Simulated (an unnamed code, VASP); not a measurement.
# AsW2S2N2 (W2NS2 MXene under honeycomb AsN, AC) in two plane-wave programs, part 2 of 2

Aim: how closely do two programs agree when they are given the same cell, functional and k mesh? The cell is taken from a series of runs on this material, whose earlier steps may have relaxed, scaled, displaced or heated it; both programs get it as it stands.

VASP 6.6.1 and the unnamed code.

So far: The starting structure; VASP: single point, RPBE with D3(BJ).

## (3) the unnamed code: single point, RPBE with D3(BJ)

Level of this step: the unnamed code beside VASP: Kohn-Sham DFT, plane waves, RPBE with D3(BJ) (unnamed code).

The unnamed code runs on its default PAW (the set named soft_2) files.

The same cell, functional, mesh and smearing now go to the unnamed code, which takes its cutoff from its data sets.

Contents of input.yaml:

```yaml
crystal:
  lattice:
    - [2.8651613582, 0.0, 0.0]
    - [-1.4325806791, 2.4813025221, 0.0]
    - [0.0, 0.0, 27.797929356]
  atoms:
    - { symbol: S, position: [0.3333333333, 0.6666666667, 0.3237651224] }
    - { symbol: W, position: [0.6666666667, 0.3333333333, 0.3848287799] }
    - { symbol: "N", position: [0.0, 0.0, 0.4346259826] }
    - { symbol: W, position: [0.3333333333, 0.6666666667, 0.4843299619] }
    - { symbol: S, position: [0.6666666667, 0.3333333333, 0.545290009] }
    - { symbol: "N", position: [0.3333333333, 0.6666666667, 0.6409446248] }
    - { symbol: As, position: [0.0, 0.0, 0.6762348776] }
kpoints:
  mp_grid: { grid: [18, 18, 1] }
  band_path:
    path: [[0, 0, 0], [0.5, 0, 0], [0.33333333, 0.33333333, 0], [0, 0, 0]]
    npoints: 16
hamiltonian:
  xc: rpbe
  dispersion: d3bj
scf:
  occupations: { method: fermi_dirac, width: 0.05 }
  convergence: { dr2_threshold: 1.0e-10 }
efield:
  axis: 3
  dipole_correction: true
  ramp_position: 0.97
  ramp_width: 0.06
  amplitude: 0
output:
  dos: { projected: true, e_range: [-6, 5] }
  bader: true
  write_potential: true
  write_density: true
  volumetric_format: npy
  elf: true
```

Launch:

```bash
dft run input.yaml --threads 2 --pin off --max-ram 3072MiB --backend cpu --events-out ev --progress --plain --runs-dir out
```

Numbers of over 12 decimals in the logs are rounded to 6 here.

The program printed:

```text
Engine: dft, aarch64-unknown-linux-gnu
Pseudopotentials: kind: paw
Pseudopotential: S, paw, valence charge 6, recommended cutoff 420 eV (normal), S.paw
Pseudopotential: W, paw, valence charge 14, recommended cutoff 420 eV (normal), W.paw
Pseudopotential: N, paw, valence charge 5, recommended cutoff 420 eV (normal), N.paw
Pseudopotential: As, paw, valence charge 15, recommended cutoff 420 eV (normal), As.paw
Functional definition: RPBE
  parameter kappa = 0.804
  parameter beta = 0.066725
  exchange = rpbe_x(kappa = kappa, mu = beta*pi^2/3)
  correlation = pbe_c(beta = beta)
Crystal: 7 atoms, lattice volume = 197.625 Å³
Basis set: ecut = 420 eV, 3873 PW (Γ)
Bands: 40, of which v1, the nominal top of the filled ones, is band 33 counted from 1 (32 counted from 0)
Symmetry: 6 space group operations
Space group: P3m1 (ITA 156), of the structure as read, at distance tolerance 5.8e-5 Å
k-points: 37 of 324 (time reversal used)
Non-local potential: S, projectors of the file, l = 0: 2, l = 1: 2, l = 2: 2
Non-local potential: W, projectors of the file, l = 0: 3, l = 1: 2, l = 2: 2, l = 3: 1
Non-local potential: N, projectors of the file, l = 0: 2, l = 1: 2, l = 2: 1
Non-local potential: As, projectors of the file, l = 0: 2, l = 1: 2, l = 2: 3, l = 3: 1
PAW form: soft (Blöchl's): semilocal exchange-correlation on the pseudo side does not see the compensation charge
PAW frozen core: S, regenerated for the run's functional, and the local potential with it (the file was generated under x = pbe(κ = 0.804, μ = 0.219515), c = pbe(β = 0.066725))
PAW frozen core: W, regenerated for the run's functional, and the local potential with it (the file was generated under x = pbe(κ = 0.804, μ = 0.219515), c = pbe(β = 0.066725))
PAW frozen core: N, regenerated for the run's functional, and the local potential with it (the file was generated under x = pbe(κ = 0.804, μ = 0.219515), c = pbe(β = 0.066725))
PAW frozen core: As, regenerated for the run's functional, and the local potential with it (the file was generated under x = pbe(κ = 0.804, μ = 0.219515), c = pbe(β = 0.066725))
PAW one-centre angular grid: S, 110 points (default); XC on 64 Gauss nodes
PAW one-centre angular grid: W, 590 points (default); XC on 64 Gauss nodes
PAW one-centre angular grid: N, 110 points (default); XC on 64 Gauss nodes
PAW one-centre angular grid: As, 590 points (default); XC on 64 Gauss nodes
Initial density: superposition of atomic densities (neutral atoms: chi_scale 0, normalization atom), corrected by the library's trained network
Initial wavefunctions: pseudopotential atomic-orbital guess
Functional: x = rpbe, c = pbe(β = 0.066725)
SCF iter   1: F=—  HF=-28252.598520 eV  |F-HF|=—  |Δ(HF+E_count)|=         —  Δρ=6.90e-3  dr2=4.72e-1  ethr=1.77e-3  p=0.001 e·Å  D=9.17e-4 V/Å  ΔV_dip=-0.03 eV  dr2_dipole=1.08e-1  V_vac-E_F(+/−)=4.52/4.55 eV  ⟨swp⟩=9.4  Hψ=8052  notcnv=0  defer=3
efield: sawtooth ramp at fractional position 0.9700 (set: `efield.ramp_position`, or a place that a band, a saddle search or an elastic batch's reference lends), width 0.0600; the density the first Hamiltonian is built on has a dipole p = 0.001 e·Å; the dipole correction subtracts the counter field D = 9.17e-4 V/Å, which shifts the + side's vacuum level by -0.03 eV against the − side's; the planar-averaged density in the ramp window peaks in size at 9.1e-6 e/Å³
preconditioner: auto → LDOS  [metal: Δε(μ)=0.060 eV  Ē_g=9.732 eV  σ=0.050 eV  W_gap=0.29  n_scr=20 (ndim 8)  ℏωp=16.5 eV  f_vac=0.524  D(μ)=2.03/eV (n_scr^D=12)  β→1.0]
SCF iter   2: F=—  HF=-28253.150039 eV  |F-HF|=—  |Δ(HF+E_count)|=   5.52e-1  Δρ=2.30e-2  dr2=3.73e1  ethr=7.25e-4  p=0.119 e·Å  D=1.09e-1 V/Å  ΔV_dip=-3.03 eV  dr2_dipole=1.83e1  V_vac-E_F(+/−)=2.23/5.26 eV  ⟨swp⟩=3.9  Hψ=2862  notcnv=0  defer=46  recentre
SCF iter   3: F=—  HF=-28252.571983 eV  |F-HF|=—  |Δ(HF+E_count)|=   5.78e-1  Δρ=5.16e-3  dr2=2.80e-1  ethr=7.25e-4  p=0.008 e·Å  D=7.74e-3 V/Å  ΔV_dip=-0.22 eV  dr2_dipole=8.53e-2  V_vac-E_F(+/−)=4.37/4.58 eV  ⟨swp⟩=3.3  Hψ=2938  notcnv=0  defer=38
SCF iter   4: F=—  HF=-28252.554330 eV  |F-HF|=—  |Δ(HF+E_count)|=   1.77e-2  Δρ=3.13e-3  dr2=1.41e-1  ethr=4.30e-4  p=0.016 e·Å  D=1.48e-2 V/Å  ΔV_dip=-0.41 eV  dr2_dipole=6.59e-2  V_vac-E_F(+/−)=4.19/4.61 eV  ⟨swp⟩=2.0  Hψ=1831  notcnv=0  defer=41
SCF iter   5: F=—  HF=-28252.540372 eV  |F-HF|=—  |Δ(HF+E_count)|=   1.40e-2  Δρ=1.10e-3  dr2=4.08e-2  ethr=2.18e-4  p=0.034 e·Å  D=3.14e-2 V/Å  ΔV_dip=-0.87 eV  dr2_dipole=2.01e-2  V_vac-E_F(+/−)=3.78/4.66 eV  ⟨swp⟩=3.1  Hψ=2147  notcnv=0  defer=42
SCF iter   6: F=—  HF=-28252.539187 eV  |F-HF|=—  |Δ(HF+E_count)|=   1.19e-3  Δρ=5.42e-4  dr2=1.39e-2  ethr=6.27e-5  p=0.037 e·Å  D=3.43e-2 V/Å  ΔV_dip=-0.95 eV  dr2_dipole=6.22e-3  V_vac-E_F(+/−)=3.72/4.67 eV  ⟨swp⟩=1.3  Hψ=1555  notcnv=0  defer=42
SCF iter   7: F=—  HF=-28252.538772 eV  |F-HF|=—  |Δ(HF+E_count)|=   4.15e-4  Δρ=1.86e-4  dr2=7.68e-5  ethr=2.14e-5  p=0.040 e·Å  D=3.65e-2 V/Å  ΔV_dip=-1.02 eV  dr2_dipole=5.99e-6  V_vac-E_F(+/−)=3.67/4.68 eV  ⟨swp⟩=1.5  Hψ=1681  notcnv=0  defer=39
SCF iter   8: F=—  HF=-28252.538771 eV  |F-HF|=—  |Δ(HF+E_count)|=   8.18e-7  Δρ=6.30e-5  dr2=2.67e-5  ethr=1.18e-7  p=0.040 e·Å  D=3.68e-2 V/Å  ΔV_dip=-1.02 eV  dr2_dipole=8.14e-6  V_vac-E_F(+/−)=3.65/4.68 eV  ⟨swp⟩=3.3  Hψ=2804  notcnv=0  defer=39
SCF iter   9: F=—  HF=-28252.538770 eV  |F-HF|=—  |Δ(HF+E_count)|=   1.00e-6  Δρ=2.54e-5  dr2=6.62e-6  ethr=4.10e-8  p=0.040 e·Å  D=3.67e-2 V/Å  ΔV_dip=-1.02 eV  dr2_dipole=1.60e-6  V_vac-E_F(+/−)=3.66/4.68 eV  ⟨swp⟩=2.0  Hψ=1955  notcnv=0  defer=39
SCF iter  10: F=—  HF=-28252.538775 eV  |F-HF|=—  |Δ(HF+E_count)|=   4.58e-6  Δρ=1.09e-5  dr2=1.02e-6  ethr=1.02e-8  p=0.040 e·Å  D=3.67e-2 V/Å  ΔV_dip=-1.02 eV  dr2_dipole=2.38e-7  V_vac-E_F(+/−)=3.66/4.68 eV  ⟨swp⟩=1.4  Hψ=1566  notcnv=0  defer=39
SCF iter  11: F=—  HF=-28252.538941 eV  |F-HF|=—  |Δ(HF+E_count)|=   1.66e-4  Δρ=2.07e-6  dr2=1.05e-8  ethr=1.57e-9  p=0.040 e·Å  D=3.67e-2 V/Å  ΔV_dip=-1.02 eV  dr2_dipole=1.04e-9  V_vac-E_F(+/−)=3.66/4.68 eV  ⟨swp⟩=2.0  Hψ=1986  notcnv=0  defer=39
SCF iter  12: F=—  HF=-28252.538941 eV  |F-HF|=—  |Δ(HF+E_count)|=   1.17e-8  Δρ=8.39e-7  dr2=2.95e-9  ethr=1.62e-11  p=0.040 e·Å  D=3.67e-2 V/Å  ΔV_dip=-1.02 eV  dr2_dipole=3.38e-10  V_vac-E_F(+/−)=3.66/4.68 eV  ⟨swp⟩=3.1  Hψ=3068  notcnv=0  defer=39
SCF iter  13: F=—  HF=-28252.538941 eV  |F-HF|=—  |Δ(HF+E_count)|=   1.22e-9  Δρ=3.04e-7  dr2=7.20e-10  ethr=4.53e-12  p=0.040 e·Å  D=3.67e-2 V/Å  ΔV_dip=-1.02 eV  dr2_dipole=3.86e-10  V_vac-E_F(+/−)=3.66/4.68 eV  ⟨swp⟩=2.1  Hψ=2088  notcnv=0  defer=39
SCF iter  14: F=-28252.538941 eV  HF=-28252.538941 eV  |F-HF|=6.55e-11  |Δ(HF+E_count)|=  1.02e-10  Δρ=1.30e-7  dr2=7.91e-11  ethr=1.00e-12  p=0.040 e·Å  D=3.67e-2 V/Å  ΔV_dip=-1.02 eV  dr2_dipole=4.43e-12  V_vac-E_F(+/−)=3.66/4.68 eV  ⟨swp⟩=10.6  Hψ=5405  notcnv=0
SCF 1 converged in 14 iterations: F = -28252.538941 eV  dr2 = 7.91e-11
  greatest PAW one-centre occupation: 0.999 electrons in one spin orbital (limit 2), on the As atom at site 6 (counted from 0), in its partial waves of l = 2
NSCF: frozen V_eff on 49 k-points
efield: sawtooth ramp at fractional position 0.9700 (kept from the solve that this one continues, or follows in the run), width 0.0600; the density the first Hamiltonian is built on has a dipole p = 0.040 e·Å; the dipole correction subtracts the counter field D = 3.67e-2 V/Å, which shifts the + side's vacuum level by -1.02 eV against the − side's; the planar-averaged density in the ramp window peaks in size at 2.4e-6 e/Å³
WARN: The output density's exchange-correlation potential varies sharply where the density is thin. Do not read a vacuum level from v_tot or v_xc, or from such a field of the output density. On a cell that repeats whose density bears no net charge and no dipole along the vacuum's axis use v_es (v_loc + v_h of the components); under efield.dipole_correction with no amplitude use v_es + v_field, which holds any externa [...]
SCF converged after 14 iterations
Free energy (F): -28252.538941 eV
Harris-Foulkes:  -28252.538941 eV  (|F-HF|=6.55e-11)
Internal energy: -28252.519369 eV  (E = F + TS)
E sigma→0 (E₀):  -28252.529155 eV
Entropy (-TS):   -0.019572 eV (-2.796 meV/atom)
Fermi energy:    5.118675 eV
Dipole field:    D = 0.036686 V/Å  (p = 0.040066 e·Å, saw-weighted, corrected)
Work function:   Φ+ = 3.6560 eV   Φ− = 4.6758 eV
Levels:          The Fermi level and band energies are counted from a zero that moves with the ramp; work functions are not
--- Per-component energies (eV) ---
  E_band       = -1097.679611
  E_kinetic    = 1500.599324
  E_local      = -86787.017536  (includes V_loc(G=0)·N_el)
  E_nonlocal   = -522.687299
  E_hartree    = 42834.609434
  E_xc         = -935.993666
  E_vxc        = -893.917570  (∫ρ·V_xc dr)
  E_paw        = -20456.299745  (= ΣΔE_a)
  E_vpaw       = -63.464342  (= ΣTr[D̂ρ^β])
  E_aug_tail   = 0.000093  (compensation charges beyond the density's cutoff)
  E_efield     = 0.000735  (sawtooth field / dipole correction)
  E_vefield    = -0.410454  (∫n·V_field dr)
  E_ewald      = 36129.454119
  E_disp       = -14.805805  (pairwise vdW)
  E_core_change = -0.379021  (= ΣΔE_core)
  E_smearing   = -0.019572  (= −TS)
  E_closure    = 0.000000  (closes the sum)
  Σ components = -28252.538941   (vs F -28252.538941, Δ=0.00e0)
--- Band table (eV; the first three rows and the last of 37) ---
  k-point 0: bands = [... 29 lower, 4.3468, 4.6320, 4.6320, 4.7057, 4.7057, 5.6030, 5.6030, 6.5475, ... 3 higher]
  k-point 1: bands = [... 29 lower, 3.9425, 4.0839, 4.4807, 5.2121, 5.2941, 5.3628, 5.5277, 6.7782, ... 3 higher]
  k-point 2: bands = [... 29 lower, 3.3475, 3.6226, 4.4807, 4.9254, 5.3145, 5.6917, 5.9396, 7.2472, ... 3 higher]
  k-point 36: bands = [... 29 lower, 1.7542, 4.6645, 5.2081, 5.3160, 5.6404, 5.7349, 7.2130, 7.2240, ... 3 higher]
--- Bader charges: 7 sites ---
  site symbol  charge [e]  shift [e]
     0      S     -0.6290     0.0028
     1      W      1.4242     0.0041
     2      N     -1.5914     0.0025
     3      W      1.4272     0.0041
     4      S     -0.5981     0.0028
     5      N     -1.2154     0.0114
     6     As      1.1825     0.0114
  estimated error of the sums over rays = 5.5e-4 e
```

Elapsed: 2.1 min, on 2 threads of Arm Neoverse N1, shared host.

## (4) Differences

Known differences besides the potentials themselves: the data sets hold 65 valence electrons in the unnamed code (on its default PAW (the set named soft_2) files) and 39 in VASP; the cutoff is 420 eV in the unnamed code and 520 eV in VASP; the unnamed code makes its cores anew for this functional, VASP keeps those of its PBE data sets. Total energies have different zeros and are not compared.

The two programs side by side:

```csv
quantity,unnamed code,VASP,difference
"work function, lower of the two faces (eV)",3.66,3.68,-0.02
"work function, higher of the two faces (eV)",4.68,4.64,+0.04
```

Where the cell holds vacuum, a pressure given here is an average over it and none of the material.

## (5) Results

```json
{"difference in work function, higher of the two faces (single point, RPBE with D3(BJ))": "0.037 eV"}
```

**Reading.** The difference in work function, higher of the two faces is 0.037 eV (single point, RPBE with D3(BJ)). The data sets hold unlike numbers of valence electrons (65 in the unnamed code and 39 in VASP), so part of the differences may come from the potentials. Such differences can come from data sets, numerical settings and the points named under the comparisons, not from the functional's error against experiment.

[Lines on the potential files, build, host, timing and source positions are cut from VASP's logs without a mark.]

[Logs are printed without paths, hosts, clocks, repeated set-up lines and the standing remarks that a program may print on its own settings, such as how far it seeks lower states.]

[Hosts, paths, dates, database ids (printed as entryN), source tags and the programs' standing remarks are cut or masked in the printed files.]

[VASP runs that did not converge can be left out without a line of their own.]
